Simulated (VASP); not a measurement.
Method: PBEsol GGA, VASP's PBE PAW potentials (set 64) (plane waves; VASP).

VASP ran on this input.

### POSCAR
```
LiNbO3
1
    2.5935627813     1.4973938789     4.5440855776
   -2.5935627813     1.4973938789     4.5440855776
   -0.0000000000    -2.9947887228     4.5440855712
Li Nb O
2 2 6
Direct
  0.2500000000   0.2500000000   0.2500000000
  0.7500000000   0.7500000000   0.7500000000
  0.5000000000   0.5000000000   0.5000000000
  0.0000000000   0.0000000000   0.0000000000
  0.1305472003   0.3694527997   0.7500000000
  0.8694527997   0.6305472003   0.2500000000
  0.7500000000   0.1305472003   0.3694527997
  0.2500000000   0.8694527997   0.6305472003
  0.3694527997   0.7500000000   0.1305472003
  0.6305472003   0.2500000000   0.8694527997
```

**KPOINTS**
```
kpoints
0
Gamma
6 6 6
```

### INCAR
```
GGA=PS
LWAVE=.False.
PREC=Accurate
LASPH=.True.   # aspherical one-centre terms
NELM=100
LREAL=.False.   # projection in real space or not
ISMEAR=-5   # tetrahedra, Bloechl
NEDOS=601
LMAXMIX=4   # l cut-off of mixed one-centre charges
ENCUT=520
ALGO=Normal   # blocked Davidson
LCHARG=.True.
LEFG=.True.
EDIFF=1E-7
ISIF=2   # forces and stress, cell fixed
SYSTEM=LiNbO3
LORBIT=11
```

POTCAR, in this order: Li_sv Nb_sv O (PBE.64 set). Program: vasp_std.

What VASP printed:

### OSZICAR
```
       N       E                     dE             d eps       ncg     rms          rms(c)
DAV:   1     0.759149054735E+03    0.75915E+03   -0.37392E+04  2560   0.180E+03
DAV:   2    -0.335615724345E+02   -0.79271E+03   -0.77745E+03  3488   0.618E+02
DAV:   3    -0.947251209118E+02   -0.61164E+02   -0.60883E+02  3816   0.157E+02
DAV:   4    -0.999426133361E+02   -0.52175E+01   -0.52119E+01  4656   0.416E+01
DAV:   5    -0.100231723055E+03   -0.28911E+00   -0.28908E+00  3840   0.679E+00    0.267E+01
DAV:   6    -0.833064360864E+02    0.16925E+02   -0.91754E+01  3520   0.569E+01    0.987E+00
DAV:   7    -0.831908468699E+02    0.11559E+00   -0.73687E+00  4296   0.158E+01    0.508E+00
DAV:   8    -0.831707701898E+02    0.20077E-01   -0.61997E-01  3888   0.489E+00    0.189E+00
DAV:   9    -0.831802084630E+02   -0.94383E-02   -0.89030E-02  3504   0.215E+00    0.599E-01
DAV:  10    -0.831820626566E+02   -0.18542E-02   -0.20065E-02  3944   0.994E-01    0.144E-01
DAV:  11    -0.831821550972E+02   -0.92441E-04   -0.33816E-03  3776   0.403E-01    0.582E-02
DAV:  12    -0.831821013431E+02    0.53754E-04   -0.41637E-04  3936   0.172E-01    0.112E-02
DAV:  13    -0.831821019434E+02   -0.60028E-06   -0.42212E-05  4304   0.371E-02    0.675E-03
DAV:  14    -0.831821023255E+02   -0.38217E-06   -0.21646E-06  3616   0.961E-03    0.158E-03
DAV:  15    -0.831821021657E+02    0.15982E-06   -0.48782E-07  2792   0.417E-03    0.101E-03
DAV:  16    -0.831821021924E+02   -0.26715E-07   -0.61251E-08  1832   0.259E-03
   1 F= -.83182102E+02 E0= -.83182102E+02  d E =0.000000E+00
```

OUTCAR:
```
------------------------ aborting loop because EDIFF is reached ----------------------------------------
  FORCE on cell =-STRESS in cart. coord.  units (eV):
  Direction    XX          YY          ZZ          XY          YZ          ZX
  --------------------------------------------------------------------------------------
  Total       -0.1010624     -0.1010624     -0.0127653     -0.0000000      0.0000000      0.0000000
  in kB       -1.5292188     -1.5292189     -0.1931578     -0.0000000      0.0000000      0.0000000
  external PRESSURE =      -1.0838652 kB  Pullay stress =       0.0000000 kB
  volume of cell :      105.88
      direct lattice vectors                 reciprocal lattice vectors
     2.593562781  1.497393879  4.544085578     0.192785000  0.111304469  0.073355434
    -2.593562781  1.497393879  4.544085578    -0.192785000  0.111304469  0.073355434
     0.000000000 -2.994788723  4.544085571     0.000000000 -0.222608938  0.073355410
 POSITION                                       TOTAL-FORCE (eV/Angst)
 -----------------------------------------------------------------------------------
      0.00000     -0.00000      3.40806         0.000000      0.000000      0.000000
      0.00000     -0.00000     10.22419         0.000000      0.000000      0.000000
      0.00000     -0.00000      6.81613         0.000000      0.000000      0.000000
      0.00000      0.00000      0.00000         0.000000      0.000000      0.000000
     -0.61962     -1.49739      5.68011        -0.007443      0.000000      0.000000
      0.61962      1.49739      7.95215         0.007443      0.000000     -0.000000
      1.60659      0.21209      5.68011         0.003721     -0.006446     -0.000000
     -1.60659     -0.21209      7.95215        -0.003721      0.006446      0.000000
     -0.98697      1.28530      5.68011         0.003721      0.006446      0.000000
      0.98697     -1.28530      7.95215        -0.003721     -0.006446     -0.000000
 -----------------------------------------------------------------------------------
    total drift:                               -0.000000      0.000000     -0.000000
  FREE ENERGIE OF THE ION-ELECTRON SYSTEM (eV)
  ---------------------------------------------------
  free  energy   TOTEN  =       -83.1821021924 eV

  energy  without entropy=      -83.1821021924  energy(sigma->0) =      -83.18210219

 total charge

# of ion       s       p       d       tot
------------------------------------------
    1        2.017   0.053   0.000   2.070
    2        2.017   0.053   0.000   2.070
    3        2.217   6.158   2.018  10.393
    4        2.217   6.158   2.018  10.393
    5        1.565   3.496   0.000   5.060
    6        1.565   3.496   0.000   5.060
    7        1.565   3.496   0.000   5.060
    8        1.565   3.496   0.000   5.060
    9        1.565   3.496   0.000   5.060
   10        1.565   3.496   0.000   5.060
--------------------------------------------------
tot         17.856  33.395   4.036  55.288

 Electric field gradients after diagonalization (V/A^2)
 (convention: |V_zz| > |V_xx| > |V_yy|)
----------------------------------------------------------------------
 ion       V_xx      V_yy      V_zz     asymmetry (V_yy - V_xx)/ V_zz
----------------------------------------------------------------------
   1      -0.659    -0.659     1.318       0.000
   2      -0.659    -0.659     1.318       0.000
   3       1.585     1.584    -3.170       0.000
   4       1.585     1.584    -3.170       0.000
   5       3.493     0.943    -4.436       0.575
   6       3.493     0.943    -4.436       0.575
   7       3.493     0.944    -4.436       0.575
   8       3.493     0.944    -4.436       0.575
   9       3.493     0.944    -4.436       0.575
  10       3.493     0.944    -4.436       0.575
```
(Selected blocks of OUTCAR.)

The structure comes from a computed database's LiNbO3 entry (R-3c); this is the centrosymmetric, paraelectric high-temperature phase, held here by symmetry. At room temperature LiNbO3 is ferroelectric (R3c), with Li and Nb shifted off these sites, so the energy and field gradients above aren't those of the ferroelectric phase. It was relaxed first.
